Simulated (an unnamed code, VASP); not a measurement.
# PtSe2: VASP beside the unnamed code

One calculation is typed for both programs; each brings its own data sets. How far apart do they land? Of the first pair: The cell is taken from a series of runs on this material, whose earlier steps may have relaxed, scaled, displaced or heated it; both programs get it as it stands.

Method: plane waves, with VASP 6.6.1 beside it; PBE and PBE with D3(BJ), in the unnamed code.

## (1) Set-up

The cell holds 6 atoms: 2 Pt and 4 Se. Cell: a = 3.740 Å, b = 3.740 Å, c = 39.500 Å, α = 90.0°, β = 90.0°, γ = 120.0°. It derives from Pt1Se2. Vacuum lies along c.

## (2) the unnamed code: single point, PBE, pair 1

The unnamed code runs on its PAW soft_1 files.

A single point takes one fixed geometry, so differences don't come from the geometry; what else differs is listed under the comparison.

input.yaml

```yaml
crystal:
  lattice:
    - [3.74, 0.0, 0.0]
    - [-1.87, 3.2389350102, 0.0]
    - [0.0, 0.0, 39.5]
  atoms:
    - { symbol: Pt, position: [0.0, 0.0, 0.4300956978] }
    - { symbol: Se, position: [0.3333333333, 0.6666666667, 0.4630343396] }
    - { symbol: Se, position: [0.6666666667, 0.3333333333, 0.3969395353] }
    - { symbol: Pt, position: [0.3333333333, 0.6666666667, 0.5699043022] }
    - { symbol: Se, position: [0.6666666667, 0.3333333333, 0.6030604647] }
    - { symbol: Se, position: [0.0, 0.0, 0.5369656604] }
  periodic: [true, true, false]
kpoints:
  mp_grid: { grid: [9, 9, 1] }
hamiltonian:
  xc: pbe
  pseudopotentials: { kind: paw, paw: { folder: soft_1 } }
scf:
  occupations: { method: fixed }
  n_extra_bands: 6
output:
  eigenvalues: true
  forces: true
  stress: true
  band_densities: [{ e_range: [-0.08, 0] }, { e_range: [0.58, 0.71] }]
  volumetric_format: npy
```

The run is started by

```
$ dft run input.yaml --threads 32 --pin off --max-ram 82944MiB --backend cuda --events-out ev --progress --plain --runs-dir out --devices 1 --max-vram 78GiB
```

Numbers of over 12 decimals in the logs are rounded to 6 here.

Output:

```text
scf.n_extra_bands = 6 over 50 filled bands (N_el = 100.0): the run solves 56 bands
GPUs: using 1 of 1 available (devices: 1).
Engine: dft, aarch64-unknown-linux-gnu
Pseudopotentials: kind: paw
Pseudopotential: Pt, paw, valence charge 18, recommended cutoff 420 eV (normal), soft_1/Pt.paw
Pseudopotential: Se, paw, valence charge 16, recommended cutoff 420 eV (normal), soft_1/Se.paw
Functional definition: PBE
  parameter kappa = 0.804
  parameter beta = 0.066725
  exchange = pbe_x(kappa = kappa, mu = beta*pi^2/3)
  correlation = pbe_c(beta = beta)
device memory: the entry about to start is reckoned to put 16.1 GiB on a device that reports 157.3 GiB free (of which the cap on the GPU budget leaves the run 78.0 GiB)
GPU FFT provider: cuFFT
GPU libraries: cuBLAS 13.8.1, cuFFT 12.4.0, cuSOLVER 12.3.2
GPU matrix products: emulated (plane waves: as basis.precision tells), large ones in fixed point in workspaces of 1.00 GiB
Crystal: 6 atoms, lattice volume = 478.488 Å³
Basis set: ecut = 420 eV, 9409 PW (Γ), exchange–correlation on 50×50×540 points (8 copies of the dense FFT grid, shifted against one another)
Bands: 56, of which v1, the nominal top of the filled ones, is band 50 counted from 1 (49 counted from 0)
Symmetry: 12 space group operations
Space group: P-3m1 (ITA 164), of the structure as read, at distance tolerance 7.8e-5 Å
k-points: 12 of 81
Non-local potential: Pt, projectors of the file, l = 0: 3, l = 1: 2, l = 2: 2, l = 3: 1
Non-local potential: Se, projectors of the file, l = 0: 2, l = 1: 2, l = 2: 3, l = 3: 1
PAW form: soft (Blöchl's): semilocal exchange-correlation on the pseudo side does not see the compensation charge
PAW one-centre angular grid: Pt, 590 points (default); XC on 64 Gauss nodes
PAW one-centre angular grid: Se, 590 points (default); XC on 64 Gauss nodes
Initial density: superposition of atomic densities (neutral atoms: chi_scale 0, normalization atom)
Initial wavefunctions: pseudopotential atomic-orbital guess
GPU buffer pool allocated for 168750 grid points (all kernels)
GPU transforms: local potential and band sums: pruned to the plane-wave sphere, on 25×25×270
Functional: x = pbe(κ = 0.804, μ = 0.219515), c = pbe(β = 0.066725)
SCF iter   1: F=—  HF=-46929.692968 eV  |F-HF|=—  |Δ(HF+E_count)|=         —  Δρ=4.10e-2  dr2=8.90e0  ethr=3.10e-3  ⟨swp⟩=6.5  Hψ=2575  notcnv=0  defer=39
preconditioner: auto → Resta (q_TF=auto, 2.102 Å⁻¹)  ε∞=3.0  [insulator: Δε(μ)=1.151 eV  Ē_g=7.985 eV  n_scr=92 (ndim 8)  ℏωp=11.3 eV  f_vac=0.707  ε∞_Penn≈3.0  vacuum switching on, ρ_ref=4.6e-3 e/Å³]
SCF iter   2: F=—  HF=-46928.750893 eV  |F-HF|=—  |Δ(HF+E_count)|=   9.42e-1  Δρ=2.01e-2  dr2=3.55e0  ethr=3.10e-3  ⟨swp⟩=4.1  Hψ=1715  notcnv=0  defer=43
SCF iter   3: F=—  HF=-46928.123465 eV  |F-HF|=—  |Δ(HF+E_count)|=   6.27e-1  Δρ=9.11e-3  dr2=1.76e-1  ethr=3.10e-3  ⟨swp⟩=3.0  Hψ=1198  notcnv=0  defer=36
SCF iter   4: F=—  HF=-46928.109127 eV  |F-HF|=—  |Δ(HF+E_count)|=   1.43e-2  Δρ=2.60e-3  dr2=2.91e-1  ethr=1.76e-4  ⟨swp⟩=4.1  Hψ=1208  notcnv=0  defer=47
SCF iter   5: F=—  HF=-46928.087533 eV  |F-HF|=—  |Δ(HF+E_count)|=   2.16e-2  Δρ=8.26e-4  dr2=1.30e-2  ethr=1.76e-4  ⟨swp⟩=3.5  Hψ=1013  notcnv=0  defer=47
SCF iter   6: F=—  HF=-46928.086213 eV  |F-HF|=—  |Δ(HF+E_count)|=   1.32e-3  Δρ=2.72e-4  dr2=3.01e-4  ethr=1.30e-5  ⟨swp⟩=3.0  Hψ=1149  notcnv=0  defer=47
SCF iter   7: F=—  HF=-46928.086102 eV  |F-HF|=—  |Δ(HF+E_count)|=   1.11e-4  Δρ=8.63e-5  dr2=2.34e-4  ethr=3.01e-7  ⟨swp⟩=4.6  Hψ=1737  notcnv=0  defer=47
SCF iter   8: F=—  HF=-46928.086192 eV  |F-HF|=—  |Δ(HF+E_count)|=   9.00e-5  Δρ=3.83e-5  dr2=2.80e-5  ethr=2.34e-7  ⟨swp⟩=2.5  Hψ=961  notcnv=0  defer=46
SCF iter   9: F=—  HF=-46928.086518 eV  |F-HF|=—  |Δ(HF+E_count)|=   3.25e-4  Δρ=9.71e-6  dr2=2.92e-6  ethr=2.80e-8  ⟨swp⟩=3.3  Hψ=1206  notcnv=0  defer=47
SCF iter  10: F=—  HF=-46928.086518 eV  |F-HF|=—  |Δ(HF+E_count)|=   1.68e-7  Δρ=2.89e-6  dr2=3.51e-7  ethr=2.92e-9  ⟨swp⟩=3.0  Hψ=1225  notcnv=0  defer=47
SCF iter  11: F=-46928.086518 eV  HF=-46928.086518 eV  |F-HF|=4.61e-9  |Δ(HF+E_count)|=   9.39e-8  Δρ=9.23e-7  dr2=1.47e-8  ethr=1.00e-10  ⟨swp⟩=20.9  Hψ=4381  notcnv=0
SCF 1 converged in 11 iterations: F = -46928.086518 eV  dr2 = 1.47e-8
  greatest PAW one-centre occupation: 1.000 electrons in one spin orbital (limit 2), on the Pt atom at site 3 (counted from 0), in its partial waves of l = 0
device memory: the entry about to start is reckoned to put 11.4 GiB on a device that reports 157.2 GiB free (of which the cap on the GPU budget leaves the run 78.0 GiB)
NSCF: frozen V_eff on 12 k-points
SCF converged after 11 iterations
Free energy (F): -46928.086518 eV
Harris-Foulkes:  -46928.086518 eV  (|F-HF|=4.61e-9)
Internal energy: -46928.086518 eV  (E = F + TS)
E sigma→0 (E₀):  -46928.086518 eV
Fermi energy:    -5.154222 eV
--- Per-component energies (eV) ---
  E_band       = -3696.898929
  E_kinetic    = 1632.599773
  E_local      = -496134.536917  (includes V_loc(G=0)·N_el)
  E_nonlocal   = -1008.841768
  E_hartree    = 247053.639356
  E_xc         = -804.263670
  E_vxc        = -903.209571  (∫ρ·V_xc dr)
  E_paw        = -27488.969366  (= ΣΔE_a)
  E_vpaw       = -1390.149381  (= ΣTr[D̂ρ^β])
  E_aug_tail   = 0.000736  (compensation charges beyond the density's cutoff)
  E_ewald      = 229822.285338
  E_smearing   = -0.000000  (= −TS)
  E_closure    = -0.000000  (closes the sum)
  Σ components = -46928.086518   (vs F -46928.086518, Δ=0.00e0)
--- Forces (eV/Å), atoms counted from 1 ---
  atom   1  Pt    -0.00000000    -0.00000000    -0.09154600
  atom   2  Se    -0.00000000    -0.00000000    -0.04451885
  atom   3  Se    -0.00000000     0.00000000    -0.09318329
  atom   4  Pt     0.00000000     0.00000000     0.09154600
  atom   5  Se     0.00000000    -0.00000000     0.09318329
  atom   6  Se     0.00000000     0.00000000     0.04451885
  max |Σ_I F_I| component: 1.39e-17 eV/Å
--- 2D stress c σ (N/m, compression-positive) ---
        1.356211      -0.000000       0.000000
        0.000000       1.356211       0.000000
        0.000000       0.000000       0.000000
  P = ½ c Tr σ = 1.3562 N/m
--- Band table (eV; the first three rows and the last of 12) ---
  k-point 0: bands = [... 46 lower, -5.8325, -5.6898, -5.6898, -5.4854, -2.8449, -2.8449, -2.7183, -2.7183, ... 2 higher]
  k-point 1: bands = [... 46 lower, -5.8446, -5.8177, -5.6885, -5.1542, -3.6141, -3.4274, -3.0491, -2.8714, ... 2 higher]
  k-point 2: bands = [... 46 lower, -6.0758, -5.9331, -5.9076, -5.5877, -4.4675, -3.8729, -3.2885, -3.0465, ... 2 higher]
  k-point 11: bands = [... 46 lower, -6.7397, -6.6459, -6.6342, -6.6342, -4.2931, -3.9329, -3.9329, -3.5679, ... 2 higher]
--- Band densities, each state counted as filled ---
  window                                       electrons  max residual (eV)  cut levels
  e_range: [-0.08, 0]                           0.148148             1.4e-6           0
  e_range: [0.58, 0.71]                         0.148148             1.1e-6           0
```

Elapsed: 2.7 s, on 1 × NVIDIA GB200 (shared by up to 2 runs) with 32 threads of Arm Neoverse V2, shared host; peak memory 1.1 GiB.

## (3) VASP: single point, PBE, pair 1

The same cell, functional and mesh now go to VASP, with its own data sets.

Lines of VASP's logs that name or quote its potential files are left out.

INCAR

```
SYSTEM = PtSe2
PREC = Accurate
ENCUT = 400
EDIFF = 1E-06
NELM = 120
ISMEAR = 0
SIGMA = 0.01
LREAL = .FALSE.
ALGO = Normal
GGA = PE
NBANDS = 28
LASPH = .TRUE.
LORBIT = 11
LWAVE = .FALSE.
LCHARG = .FALSE.
ISIF = 2
LDIPOL = .TRUE.
IDIPOL = 3
DIPOL = 0.5 0.5 0.5
LVHAR = .TRUE.
GGA_COMPAT = .FALSE.
EFERMI = MIDGAP
NELMDL = -8
KPAR = 2
```

POSCAR

```
PtSe2
1.0
    3.7400000000      0.0000000000      0.0000000000
   -1.8700000000      3.2389350102      0.0000000000
    0.0000000000      0.0000000000     39.5000000000
Pt Se
2 4
Direct
    0.9999999999      1.0000000000      0.4300956978
    0.3333333333      0.6666666666      0.5699043022
    0.3333333333      0.6666666666      0.4630343396
    0.6666666666      0.3333333333      0.3969395353
    0.6666666666      0.3333333333      0.6030604647
    0.9999999999      1.0000000000      0.5369656604
```

KPOINTS

```
Automatic mesh
0
Gamma
9 9 1
0 0 0
```

The projector-augmented-wave data sets are Pt and Se (PBE family, release 64).

The run is started by

```
$ mpirun -np 2 vasp_std
```

Output:

```text
[banner, memory and clock lines left out]
running    2 mpi-ranks, on    1 nodes
 distrk:  each k-point on    1 cores,    2 groups
 distr:  one band on    1 cores,    1 groups

 POSCAR found type information on POSCAR PtSe
 POSCAR found :  2 types and       6 ions
 LDA part: xc-table for (Slater+PW92), standard interpolation
 POSCAR, INCAR and KPOINTS ok, starting setup
 FFT: planning ... GRIDC
 FFT: planning ... GRID_SOFT
 FFT: planning ... GRID
 WAVECAR not read
 entering main loop
       N       E                     dE             d eps       ncg     rms          rms(c)
DAV:   1     0.331924729489E+03    0.33192E+03   -0.13168E+04   672   0.952E+02
DAV:   2     0.113814016624E+02   -0.32054E+03   -0.31089E+03  1052   0.197E+02
DAV:   3    -0.291555862317E+02   -0.40537E+02   -0.39877E+02   808   0.809E+01
DAV:   4    -0.301957020010E+02   -0.10401E+01   -0.10275E+01   868   0.142E+01
DAV:   5    -0.302166168387E+02   -0.20915E-01   -0.20880E-01   848   0.200E+00
DAV:   6    -0.302171847960E+02   -0.56796E-03   -0.56790E-03   896   0.329E-01
DAV:   7    -0.302172055521E+02   -0.20756E-04   -0.20756E-04   924   0.576E-02
DAV:   8    -0.302172061223E+02   -0.57016E-06   -0.57014E-06   808   0.863E-03    0.171E+01
DAV:   9    -0.289521523300E+02    0.12651E+01   -0.96865E+00   724   0.246E+01    0.993E+00
DAV:  10    -0.286416253355E+02    0.31053E+00   -0.29011E+00   712   0.143E+01    0.429E+00
DAV:  11    -0.285445155282E+02    0.97110E-01   -0.23354E-01   744   0.378E+00    0.111E+00
DAV:  12    -0.285332922332E+02    0.11223E-01   -0.69917E-02   740   0.196E+00    0.291E-01
DAV:  13    -0.285338353991E+02   -0.54317E-03   -0.54813E-03   760   0.407E-01    0.264E-01
DAV:  14    -0.285342164435E+02   -0.38104E-03   -0.47518E-04   808   0.149E-01    0.233E-01
[...]
DAV:  21    -0.285342059616E+02   -0.89913E-05   -0.25737E-06   640   0.732E-03    0.944E-03
DAV:  22    -0.285342245489E+02   -0.18587E-04   -0.13338E-06   520   0.419E-03    0.628E-03
DAV:  23    -0.285342316004E+02   -0.70515E-05   -0.13308E-06   548   0.469E-03    0.167E-03
DAV:  24    -0.285342369268E+02   -0.53263E-05   -0.22256E-07   460   0.203E-03    0.134E-03
DAV:  25    -0.285342425710E+02   -0.56442E-05   -0.33527E-07   512   0.136E-03    0.176E-03
DAV:  26    -0.285342443262E+02   -0.17553E-05   -0.11536E-07   464   0.154E-03    0.746E-04
DAV:  27    -0.285342456265E+02   -0.13003E-05   -0.23280E-08   420   0.558E-04    0.495E-04
DAV:  28    -0.285342464011E+02   -0.77463E-06   -0.19649E-08   436   0.378E-04
   1 F= -.28534246E+02 E0= -.28534246E+02  d E =0.000000E+00
```

From OUTCAR (step 3):

```text
ion  position               nearest neighbor table
   1  1.000  0.000  0.430-   3 2.52   3 2.52   3 2.52   4 2.53   4 2.53   4 2.53
   2  0.333  0.667  0.570-   6 2.52   6 2.52   6 2.52   5 2.53   5 2.53   5 2.53
   3  0.333  0.667  0.463-   1 2.52   1 2.52   1 2.52
   4  0.667  0.333  0.397-   1 2.53   1 2.53   1 2.53
   5  0.667  0.333  0.603-   2 2.53   2 2.53   2 2.53
   6  1.000  0.000  0.537-   2 2.52   2 2.52   2 2.52

  LATTYP: Found a hexagonal cell.
 ALAT       =     3.7400000000
 C/A-ratio  =    10.5614973262

 Subroutine GETGRP returns: Found 12 space group operations
 (whereof  6 operations were pure point group operations)

The static configuration has the point symmetry C_3v.
 The point group associated with its full space group is D_3d.

 Found     12 irreducible k-points:

   k-points           NKPTS =     12   k-points in BZ     NKDIM =     12   number of bands    NBANDS=     28

   dimension x,y,z NGX =    24 NGY =   24 NGZ =  270
   dimension x,y,z NGXF=    48 NGYF=   48 NGZF=  540

   ENCUT  =  400.0 eV  29.40 Ry    5.42 a.u.   6.10  6.10 64.41*2*pi/ulx,y,z

   NELECT =      44.0000    total number of electrons

 k-points in reciprocal lattice and weights: Automatic mesh
   0.00000000  0.00000000  0.00000000       0.012
   0.11111111  0.00000000  0.00000000       0.074
   0.22222222  0.00000000  0.00000000       0.074
   0.33333333  0.00000000  0.00000000       0.074
   0.44444444  0.00000000  0.00000000       0.074
   0.11111111  0.11111111  0.00000000       0.074
   0.22222222  0.11111111  0.00000000       0.148
   0.33333333  0.11111111  0.00000000       0.148
   0.44444444  0.11111111  0.00000000       0.074
   0.22222222  0.22222222  0.00000000       0.074
   0.33333333  0.22222222  0.00000000       0.148
   0.33333333  0.33333333  0.00000000       0.025

 dipolmoment           0.000000      0.000000      0.000000 electrons x Angstroem

 average (electrostatic) potential at core
       1 -76.9776       2 -76.9776       3 -60.9934       4 -60.9384       5 -60.9384
       6 -60.9934

 E-fermi :  -1.9888

 k-point     1 :       0.0000    0.0000    0.0000
  band No.  band energies     occupation
    ...
     18      -3.0060      2.00000
     19      -3.0060      2.00000
     20      -2.8635      2.00000
     21      -2.8635      2.00000
     22      -2.6604      2.00000
     23      -0.0222      0.00000
     24      -0.0222      0.00000
     25       0.1042      0.00000
     26       0.1042      0.00000
     27       1.7422      0.00000
    ...

 k-point     2 :       0.1111    0.0000    0.0000
  band No.  band energies     occupation
    ...
     18      -3.1251      2.00000
     19      -3.0189      2.00000
     20      -2.9941      2.00000
     21      -2.8631      2.00000
     22      -2.3280      2.00000
     23      -0.7930      0.00000
     24      -0.6057      0.00000
     25      -0.2266      0.00000
     26      -0.0492      0.00000
     27       2.2060      0.00000
    ...

 k-point     3 :       0.2222    0.0000    0.0000
  band No.  band energies     occupation
    ...
     18      -3.2907      2.00000
     19      -3.2519      2.00000
     20      -3.1064      2.00000
     21      -3.0839      2.00000
     22      -2.7623      2.00000
     23      -1.6496      0.00000
     24      -1.0551      0.00000
     25      -0.4658      0.00000
     26      -0.2241      0.00000
     27       2.7390      0.00000
    ...

  Total        0.9651152      0.9651152      1.3472858      0.0000000      0.0000000      0.0000000
  in kB        3.2316089      3.2316089      4.5112758      0.0000000      0.0000000      0.0000000
  external PRESSURE =       3.6581645 kB  Pullay stress =       0.0000000 kB

  energy-cutoff  :      400.00
  volume of cell :      478.49
      direct lattice vectors                 reciprocal lattice vectors
     3.740000000  0.000000000  0.000000000     0.267379679  0.154371730  0.000000000
    -1.870000000  3.238935010  0.000000000     0.000000000  0.308743459  0.000000000
     0.000000000  0.000000000 39.500000000     0.000000000  0.000000000  0.025316456

 POSITION                                       TOTAL-FORCE (eV/Angst)
 -----------------------------------------------------------------------------------
      3.74000      0.00000     16.98878        -0.000000     -0.000000     -0.092345
     -0.00000      2.15929     22.51122         0.000000      0.000000      0.092345
     -0.00000      2.15929     18.28986        -0.000000     -0.000000     -0.043717
      1.87000      1.07965     15.67911        -0.000000      0.000000     -0.093750
      1.87000      1.07965     23.82089         0.000000     -0.000000      0.093750
      3.74000      0.00000     21.21014         0.000000      0.000000      0.043717
 -----------------------------------------------------------------------------------
    total drift:                                0.000000      0.000000      0.000000

  FREE ENERGIE OF THE ION-ELECTRON SYSTEM (eV)
  ---------------------------------------------------
  free  energy   TOTEN  =       -28.5342464011 eV

  energy  without entropy=      -28.5342464011  energy(sigma->0) =      -28.53424640

 vacuum level on the upper side and lower side of the slab         2.828         2.828

 total charge
# of ion       s       p       d       tot
------------------------------------------
    1        0.674   0.688   7.993   9.354
    2        0.674   0.688   7.993   9.354
    3        1.481   2.240   0.059   3.780
    4        1.478   2.243   0.055   3.776
    5        1.478   2.243   0.055   3.776
    6        1.481   2.240   0.059   3.780
--------------------------------------------------
tot          7.265  10.342  16.213  33.821

[... 3 further parts left out ...]
```

## (4) Side by side

Known differences besides the potentials themselves: fixed occupations in the unnamed code, narrow Gaussian smearing in VASP; the unnamed code cuts the interaction across the vacuum, VASP repeats the sheet with a dipole correction (LDIPOL); the data sets hold 100 valence electrons in the unnamed code (on its PAW soft_1 files) and 44 in VASP; the cutoff is 420 eV in the unnamed code and 400 eV in VASP. Total energies have different zeros and are not compared.

Both answers:

| quantity | unnamed code | VASP | difference |
| --- | --- | --- | --- |
| gap on the k mesh (eV) | 0.687 | 0.678 | +0.008 |

Forces (eV/Å; atoms numbered as in POSCAR):

| atom | unnamed code x, y, z | VASP x, y, z |
| --- | --- | --- |
| Pt1 | 0.000, 0.000, -0.092 | 0.000, 0.000, -0.092 |
| Pt2 | 0.000, 0.000, 0.092 | 0.000, 0.000, 0.092 |
| Se3 | 0.000, 0.000, -0.045 | 0.000, 0.000, -0.044 |
| Se4 | 0.000, 0.000, -0.093 | 0.000, 0.000, -0.094 |
| Se5 | 0.000, 0.000, 0.093 | 0.000, 0.000, 0.094 |
| Se6 | 0.000, 0.000, 0.045 | 0.000, 0.000, 0.044 |

The forces differ by 0.4 meV/Å r.m.s., which is 0.9 % of the r.m.s. force of 0.046 eV/Å (both taken over all components). A gap on the mesh is an upper bound, since the band edges may lie between its points; neither run holds spin-orbit coupling, which can move the band edges of a compound of Pt. Where the cell holds vacuum, a pressure given here is an average over it and none of the material.

(Continued in part 2 of 2.)

[Lines on the potential files, build, host, timing and source positions are cut from VASP's logs without a mark.]

[Logs are printed without paths, hosts, clocks, repeated set-up lines and the standing remarks that a program may print on its own settings, such as how far it seeks lower states.]

[Hosts, paths, dates, database ids (printed as entryN), source tags and the programs' standing remarks are cut or masked in the printed files.]

[VASP runs that did not converge can be left out without a line of their own.]
